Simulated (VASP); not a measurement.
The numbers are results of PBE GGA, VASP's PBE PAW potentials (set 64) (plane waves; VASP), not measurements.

The input files of a VASP run:

POSCAR:
```
Al36Si
1
    8.5611533216    -0.0000000000    -0.0000000000
    4.2805771590     7.4141765066     0.0000000000
    0.0000000000     0.0000000000    20.9409509579
Al Si
36 1
Direct
  0.0000000000   0.0000000000   0.3330980000
  0.3333330000   0.0000000000   0.3330980000
  0.6666670000   0.0000000000   0.3330980000
  0.0000000000   0.3333330000   0.3330980000
  0.3333330000   0.3333330000   0.3330980000
  0.6666670000   0.3333330000   0.3330980000
  0.0000000000   0.6666670000   0.3330980000
  0.3333330000   0.6666670000   0.3330980000
  0.6666670000   0.6666670000   0.3330980000
  0.1111110000   0.1111110000   0.4443660000
  0.4444440000   0.1111110000   0.4443660000
  0.7777780000   0.1111110000   0.4443660000
  0.1111110000   0.4444440000   0.4443660000
  0.4444440000   0.4444440000   0.4443660000
  0.7777780000   0.4444440000   0.4443660000
  0.1111110000   0.7777780000   0.4443660000
  0.4444440000   0.7777780000   0.4443660000
  0.7777780000   0.7777780000   0.4443660000
 -0.1111110000   0.2222220000   0.5556340000
  0.2222220000   0.2222220000   0.5556340000
  0.5555560000   0.2222220000   0.5556340000
 -0.1111110000   0.5555560000   0.5556340000
  0.2222220000   0.5555560000   0.5556340000
  0.5555560000   0.5555560000   0.5556340000
 -0.1111110000   0.8888890000   0.5556340000
  0.2222220000   0.8888890000   0.5556340000
  0.5555560000   0.8888890000   0.5556340000
  0.0000000000   0.0000000000   0.6669020000
  0.3333330000   0.0000000000   0.6669020000
  0.6666670000   0.0000000000   0.6669020000
  0.0000000000   0.3333330000   0.6669020000
  0.3333330000   0.3333330000   0.6669020000
  0.6666670000   0.3333330000   0.6669020000
  0.0000000000   0.6666670000   0.6669020000
  0.3333330000   0.6666670000   0.6669020000
  0.6666670000   0.6666670000   0.6669020000
  0.4444440000   0.4444440000   0.7353480000
```

**KPOINTS**
```
Automatic mesh
0
Monkhorst-Pack
3 3 1
0 0 0
```

### INCAR
```
SYSTEM = Al36Si
PREC = Normal
ENCUT = 400
EDIFF = 1E-5
NELM = 100
ALGO = Fast
LREAL = Auto
LASPH = .TRUE.
ISMEAR = 1
SIGMA = 0.1
GGA = PE
LWAVE = .FALSE.
LCHARG = .FALSE.
NELMIN = 4
ISYM = 0
IBRION = 2
ISIF = 2
NSW = 60
EDIFFG = -0.03
```

POTCAR, in this order: Al Si (PBE.64 set). Program: vasp_std.

Output of the run:

File OSZICAR:
```
...
   4 F= -.13243210E+03 E0= -.13243157E+03  d E =-.993011E+00
       N       E                     dE             d eps       ncg     rms          rms(c)
DAV:   1    -0.132474114659E+03   -0.42018E-01   -0.39875E-01   812   0.177E+00    0.246E-01
RMM:   2    -0.132474429561E+03   -0.31490E-03   -0.21348E-02   792   0.468E-01    0.905E-02
RMM:   3    -0.132474789082E+03   -0.35952E-03   -0.48180E-03   881   0.212E-01    0.888E-02
RMM:   4    -0.132474145239E+03    0.64384E-03   -0.14745E-03   914   0.113E-01    0.835E-02
RMM:   5    -0.132474176685E+03   -0.31446E-04   -0.33485E-04   953   0.531E-02    0.730E-02
RMM:   6    -0.132474180872E+03   -0.41873E-05   -0.62214E-05   671   0.215E-02
   5 F= -.13247418E+03 E0= -.13247469E+03  d E =-.420848E-01
       N       E                     dE             d eps       ncg     rms          rms(c)
DAV:   1    -0.132507624280E+03   -0.33448E-01   -0.17090E+00   806   0.367E+00    0.545E-01
RMM:   2    -0.132509054627E+03   -0.14303E-02   -0.91078E-02   792   0.966E-01    0.190E-01
RMM:   3    -0.132511186756E+03   -0.21321E-02   -0.21380E-02   883   0.442E-01    0.182E-01
RMM:   4    -0.132508075957E+03    0.31108E-02   -0.64988E-03   926   0.235E-01    0.169E-01
RMM:   5    -0.132508210370E+03   -0.13441E-03   -0.14429E-03  1025   0.109E-01    0.154E-01
RMM:   6    -0.132508231582E+03   -0.21211E-04   -0.21123E-04   848   0.406E-02    0.754E-02
RMM:   7    -0.132508174581E+03    0.57000E-04   -0.39257E-04   793   0.403E-02    0.957E-02
RMM:   8    -0.132508171333E+03    0.32485E-05   -0.40607E-05   595   0.193E-02
   6 F= -.13250817E+03 E0= -.13251041E+03  d E =-.760753E-01
       N       E                     dE             d eps       ncg     rms          rms(c)
DAV:   1    -0.132528178079E+03   -0.20003E-01   -0.23323E-01   862   0.142E+00    0.200E-01
RMM:   2    -0.132528647169E+03   -0.46909E-03   -0.90366E-03   807   0.301E-01    0.807E-02
RMM:   3    -0.132529021109E+03   -0.37394E-03   -0.27289E-03   938   0.154E-01    0.684E-02
RMM:   4    -0.132528599609E+03    0.42150E-03   -0.69589E-04   930   0.715E-02    0.549E-02
RMM:   5    -0.132528603779E+03   -0.41695E-05   -0.10788E-04   723   0.304E-02    0.447E-02
RMM:   6    -0.132528607901E+03   -0.41224E-05   -0.41389E-05   585   0.182E-02
   7 F= -.13252861E+03 E0= -.13253127E+03  d E =-.204366E-01
       N       E                     dE             d eps       ncg     rms          rms(c)
DAV:   1    -0.132558690200E+03   -0.30086E-01   -0.20856E+00   790   0.425E+00    0.552E-01
RMM:   2    -0.132563559398E+03   -0.48692E-02   -0.80690E-02   810   0.897E-01    0.223E-01
RMM:   3    -0.132565675953E+03   -0.21166E-02   -0.22857E-02   933   0.453E-01    0.208E-01
RMM:   4    -0.132562672595E+03    0.30034E-02   -0.57598E-03   952   0.212E-01    0.188E-01
RMM:   5    -0.132562715519E+03   -0.42925E-04   -0.95265E-04   997   0.892E-02    0.161E-01
RMM:   6    -0.132562710306E+03    0.52129E-05   -0.26844E-04   785   0.420E-02    0.431E-02
RMM:   7    -0.132562709764E+03    0.54217E-06   -0.27207E-04   783   0.355E-02    0.660E-02
RMM:   8    -0.132562710248E+03   -0.48403E-06   -0.45596E-05   572   0.186E-02
   8 F= -.13256271E+03 E0= -.13256670E+03  d E =-.545389E-01
       N       E                     dE             d eps       ncg     rms          rms(c)
DAV:   1    -0.132564289092E+03   -0.15793E-02   -0.24809E-01   892   0.146E+00    0.230E-01
RMM:   2    -0.132564894161E+03   -0.60507E-03   -0.97951E-03   815   0.311E-01    0.931E-02
RMM:   3    -0.132565379380E+03   -0.48522E-03   -0.31411E-03   941   0.160E-01    0.720E-02
RMM:   4    -0.132564800887E+03    0.57849E-03   -0.82158E-04   928   0.757E-02    0.505E-02
RMM:   5    -0.132564809811E+03   -0.89246E-05   -0.13947E-04   765   0.325E-02    0.408E-02
RMM:   6    -0.132564820674E+03   -0.10863E-04   -0.35173E-05   558   0.177E-02    0.115E-02
RMM:   7    -0.132564826657E+03   -0.59829E-05   -0.21611E-05   493   0.137E-02
   9 F= -.13256483E+03 E0= -.13256928E+03  d E =-.566553E-01
       N       E                     dE             d eps       ncg     rms          rms(c)
DAV:   1    -0.132579019078E+03   -0.14198E-01   -0.59659E-01   796   0.226E+00    0.243E-01
RMM:   2    -0.132580080110E+03   -0.10610E-02   -0.21163E-02   801   0.467E-01    0.900E-02
RMM:   3    -0.132580902432E+03   -0.82232E-03   -0.64383E-03   927   0.247E-01    0.948E-02
RMM:   4    -0.132580477852E+03    0.42458E-03   -0.14983E-03  1020   0.114E-01    0.942E-02
RMM:   5    -0.132580481518E+03   -0.36661E-05   -0.23582E-04   839   0.416E-02    0.660E-02
RMM:   6    -0.132580469742E+03    0.11776E-04   -0.12602E-04   705   0.275E-02    0.278E-02
RMM:   7    -0.132580472977E+03   -0.32355E-05   -0.61509E-05   668   0.197E-02
  10 F= -.13258047E+03 E0= -.13258550E+03  d E =-.156463E-01
       N       E                     dE             d eps       ncg     rms          rms(c)
DAV:   1    -0.132582358933E+03   -0.18892E-02   -0.33901E-01   813   0.170E+00    0.186E-01
RMM:   2    -0.132582985219E+03   -0.62629E-03   -0.12080E-02   801   0.353E-01    0.680E-02
RMM:   3    -0.132583450985E+03   -0.46577E-03   -0.36946E-03   924   0.188E-01    0.696E-02
RMM:   4    -0.132583239092E+03    0.21189E-03   -0.86811E-04  1019   0.865E-02    0.725E-02
RMM:   5    -0.132583239982E+03   -0.89020E-06   -0.12328E-04   776   0.306E-02    0.514E-02
RMM:   6    -0.132583234388E+03    0.55939E-05   -0.78962E-05   656   0.220E-02
  11 F= -.13258323E+03 E0= -.13258879E+03  d E =-.184077E-01
       N       E                     dE             d eps       ncg     rms          rms(c)
DAV:   1    -0.132583311957E+03   -0.71975E-04   -0.71420E-03   900   0.244E-01    0.180E-02
RMM:   2    -0.132583321077E+03   -0.91192E-05   -0.23736E-04   774   0.513E-02    0.125E-02
RMM:   3    -0.132583326560E+03   -0.54829E-05   -0.63170E-05   682   0.262E-02    0.120E-02
RMM:   4    -0.132583324679E+03    0.18804E-05   -0.13522E-05   440   0.135E-02
  12 F= -.13258332E+03 E0= -.13258882E+03  d E =-.184980E-01
       N       E                     dE             d eps       ncg     rms          rms(c)
DAV:   1    -0.132586820230E+03   -0.34937E-02   -0.17173E-01   759   0.125E+00    0.181E-01
RMM:   2    -0.132587870860E+03   -0.10506E-02   -0.10143E-02   824   0.286E-01    0.968E-02
RMM:   3    -0.132587061435E+03    0.80943E-03   -0.22949E-03   913   0.141E-01    0.620E-02
RMM:   4    -0.132586871387E+03    0.19005E-03   -0.47514E-04   878   0.691E-02    0.435E-02
RMM:   5    -0.132586869590E+03    0.17969E-05   -0.11812E-04   744   0.334E-02    0.348E-02
RMM:   6    -0.132586871919E+03   -0.23293E-05   -0.38918E-05   553   0.185E-02
  13 F= -.13258687E+03 E0= -.13259255E+03  d E =-.354724E-02
       N       E                     dE             d eps       ncg     rms          rms(c)
DAV:   1    -0.132586875156E+03   -0.55663E-05   -0.56155E-05   908   0.222E-02    0.512E-03
RMM:   2    -0.132586874944E+03    0.21247E-06   -0.47035E-06   416   0.768E-03    0.285E-03
RMM:   3    -0.132586875558E+03   -0.61447E-06   -0.14572E-06   379   0.471E-03    0.260E-03
RMM:   4    -0.132586875869E+03   -0.31052E-06   -0.54184E-07   262   0.365E-03
  14 F= -.13258688E+03 E0= -.13259256E+03  d E =-.355119E-02
       N       E                     dE             d eps       ncg     rms          rms(c)
DAV:   1    -0.132588677640E+03   -0.18021E-02   -0.93679E-02   762   0.911E-01    0.117E-01
RMM:   2    -0.132588850876E+03   -0.17324E-03   -0.48847E-03   797   0.220E-01    0.518E-02
RMM:   3    -0.132588822091E+03    0.28785E-04   -0.10993E-03   909   0.103E-01    0.422E-02
RMM:   4    -0.132588700827E+03    0.12126E-03   -0.28712E-04   888   0.511E-02    0.378E-02
RMM:   5    -0.132588704279E+03   -0.34515E-05   -0.46728E-05   595   0.230E-02
  15 F= -.13258870E+03 E0= -.13259499E+03  d E =-.182841E-02
```

**OUTCAR**
```
------------------------ aborting loop because EDIFF is reached ----------------------------------------
  FORCE on cell =-STRESS in cart. coord.  units (eV):
  Direction    XX          YY          ZZ          XY          YZ          ZX
  --------------------------------------------------------------------------------------
  Total       -9.6667370     -9.6669373      0.1486155      0.0001869      0.0001276      0.0002311
  in kB      -11.6519574    -11.6521988      0.1791361      0.0002253      0.0001538      0.0002786
  external PRESSURE =      -7.7083401 kB  Pullay stress =       0.0000000 kB
  volume of cell :     1329.20
      direct lattice vectors                 reciprocal lattice vectors
     8.561153322  0.000000000  0.000000000     0.116806692 -0.067438381  0.000000000
     4.280577159  7.414176507  0.000000000     0.000000000  0.134876746  0.000000000
     0.000000000  0.000000000 20.940950958     0.000000000  0.000000000  0.047753323
 POSITION                                       TOTAL-FORCE (eV/Angst)
 -----------------------------------------------------------------------------------
     12.82372      7.40378      6.96026         0.009021      0.005201     -0.000736
      7.15229      7.40377      6.96026        -0.008926      0.005249     -0.000776
      5.70746      0.00913      6.96795        -0.000077     -0.000977     -0.015861
      9.98800      2.49218      6.96026         0.000083     -0.010354     -0.000777
      4.30555      2.48581      6.90570         0.003929      0.002266     -0.001788
      7.10934      2.48585      6.90570        -0.003993      0.002082     -0.001830
      2.86164      4.93823      6.96795        -0.000889      0.000420     -0.015861
      5.70748      4.91394      6.90570        -0.000195     -0.004494     -0.001832
      8.55328      4.93824      6.96787         0.000896      0.000521     -0.015769
      1.42685      0.82379      9.30728         0.000009      0.000011     -0.025758
      4.29025      0.83940      9.30323        -0.004983     -0.005162      0.002686
      7.12460      0.83940      9.30323         0.005011     -0.005147      0.002692
      2.87206      3.29577      9.30323        -0.006960     -0.001733      0.002675
      5.70743      3.29519      9.29979         0.000001      0.000002     -0.006855
      8.54280      3.29581      9.30317         0.006994     -0.001953      0.002955
      4.28924      5.75039      9.30323        -0.001953      0.006910      0.002682
      7.12565      5.75037      9.30317         0.001819      0.007029      0.002949
      9.98799      5.76657      9.31132         0.000128      0.000073     -0.001583
      8.56434      1.64576     11.58929        -0.006052      0.003490      0.010092
      2.85053      1.64576     11.58930         0.006043      0.003484      0.010101
      5.70743      1.65404     11.66723         0.000018      0.003292     -0.001679
      9.98800      4.11715     11.58251         0.000010      0.002874     -0.014379
      4.28616      4.11576     11.66723         0.002866     -0.001634     -0.001680
      7.12871      4.11577     11.66722        -0.002853     -0.001647     -0.001696
     11.41645      6.59129     11.58251        -0.002477     -0.001420     -0.014387
      5.70744      6.59405     11.58929         0.000003     -0.006984      0.010107
      8.55956      6.59129     11.58251         0.002495     -0.001428     -0.014378
     12.83367      7.40952     13.89400        -0.001815     -0.001065      0.021056
      7.14235      7.40952     13.89401         0.001838     -0.001074      0.021088
      9.98801      7.40128     13.92894        -0.000005      0.006745      0.000416
      9.98801      2.48069     13.89401        -0.000006      0.002135      0.021085
      4.20521      2.42788     14.08709        -0.001149     -0.000665      0.006099
      7.20966      2.42788     14.08709         0.001145     -0.000641      0.006083
     11.40370      4.94923     13.92894         0.005843     -0.003375      0.000423
      5.70743      5.02981     14.08710         0.000011      0.001348      0.006062
      8.57231      4.94923     13.92894        -0.005839     -0.003378      0.000421
      5.70743      3.29519     15.84951         0.000009     -0.000002      0.007955
 -----------------------------------------------------------------------------------
    total drift:                                0.000007      0.000025     -0.040282
  FREE ENERGIE OF THE ION-ELECTRON SYSTEM (eV)
  ---------------------------------------------------
  free  energy   TOTEN  =      -132.5887042788 eV

  energy  without entropy=     -132.6075570836  energy(sigma->0) =     -132.59498855

 reached required accuracy - stopping structural energy minimisation
```
(Selected blocks of OUTCAR.)

**CONTCAR**
```
Al36Si
   1.00000000000000
     8.5611533216000009    0.0000000000000000    0.0000000000000000
     4.2805771589999999    7.4141765065999996    0.0000000000000000
     0.0000000000000000    0.0000000000000000   20.9409509579000002
  Al              Si
    36     1
Direct
     0.9985975068234502    0.9985977223161318    0.3323756537655008
     0.3361369189976841    0.9985970351921251    0.3323755437448399
     0.6660530218837705    0.0012319000872957    0.3327428068630796
     0.9985969835863128    0.3361368918799812    0.3323755124716065
     0.3352778973742916    0.3352778688240814    0.3297702161043760
     0.6627767333065172    0.3352833933708546    0.3297700863414466
     0.0012318749028004    0.6660530037751876    0.3327427833723771
     0.3352834068928601    0.6627766323536206    0.3297700996545841
     0.6660535838016517    0.6660536375713705    0.3327389136995632
     0.1111102350364195    0.1111101240925291    0.4444533730620602
     0.4445226085252649    0.1132151029868819    0.4442600867156180
     0.7755936512275426    0.1132153888717752    0.4442602693822114
     0.1132150496614662    0.4445226066053516    0.4442601305594123
     0.4444441527979726    0.4444440424619756    0.4440960260139749
     0.7755916854664296    0.4445282142266844    0.4442572402375114
     0.1132153611153550    0.7755936469139894    0.4442603061223945
     0.4445280814118594    0.7755918493329940    0.4442572215953304
     0.7777761736262169    0.7777761387393514    0.4446464949312440
     0.8893845387023344    0.2219750709200028    0.5534270949170293
     0.2219740904694117    0.2219741556441012    0.5534276428761415
     0.5551203776389948    0.2230915006409855    0.5571488563153556
     0.8890116266029847    0.5553081097748997    0.5531031681566896
     0.2230914683321474    0.5551204633972582    0.5571488788230882
     0.5551210098534598    0.5551210745921917    0.5571484782861188
     0.8890118023829563    0.8890114792297821    0.5531032981837362
     0.2219749424936217    0.8893845281610404    0.5534270341227263
     0.5553081799013634    0.8890116531654310    0.5531031578418556
     0.9993720678687315    0.9993721928998536    0.6634847758226011
     0.3345879700864184    0.9993725885061048    0.6634850091120286
     0.6675355284591878    0.9982610004636597    0.6651530573158935
     0.9993723823258158    0.3345879243669060    0.6634850125460022
     0.3274642141181825    0.3274642081890305    0.6727054004316922
     0.6784042123815169    0.3274639577992245    0.6727055827671198
     0.9982610252077997    0.6675355070058635    0.6651530105004851
     0.3274641756579383    0.6784037798172007    0.6727057370188257
     0.6675355899946870    0.6675356627970089    0.6651530484296875
     0.4444438710845806    0.4444439430272730    0.7568669918957960
```

The cell holds a wide vacuum, so values per volume refer to the whole cell.

The cell is a thin slab with vacuum, built from Al (fcc): a Si adatom sits in an fcc hollow site of the close-packed face, as one endpoint of a hop between hollow sites.
